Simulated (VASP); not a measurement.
NbC (rock salt) relaxed at rising pressure, in one space group throughout; other phases were not tried. The pressures are those reached. All values below come from PBE GGA, VASP's PBE PAW potentials (set 64) (plane waves; VASP).

```json
[
 {"P (GPa)": "-0.18", "V (Å³/atom)": "11.259", "k-mesh": "14×14×14"},
 {"P (GPa)": "4.87", "V (Å³/atom)": "11.078", "k-mesh": "14×14×14"},
 {"P (GPa)": "9.88", "V (Å³/atom)": "10.912", "k-mesh": "14×14×14"},
 {"P (GPa)": "20.03", "V (Å³/atom)": "10.613", "k-mesh": "14×14×14"},
 {"P (GPa)": "30.04", "V (Å³/atom)": "10.351", "k-mesh": "14×14×14"}
]
```

A change of mesh leaves a small step in the series.

Q: Fit an equation of state and predict the volume at 44.96 GPa.

A: Least squares on the third-order Birch-Murnaghan form, P = (3B0/2)(y⁷ − y⁵)[1 + (3/4)(B′ − 4)(y² − 1)] with y = (V0/V)^(1/3), gives V0 = 11.252 Å³/atom, B0 = 303 GPa and B′ = 4.1, and so 10.013 Å³/atom. The run gave 10.013 Å³/atom, -0.0 % from the fit.

Pressures at which the relaxation failed are left out.

The compound is NbC in the rock salt structure. The electron count is odd and the run is not spin-polarised, which forces a metal.
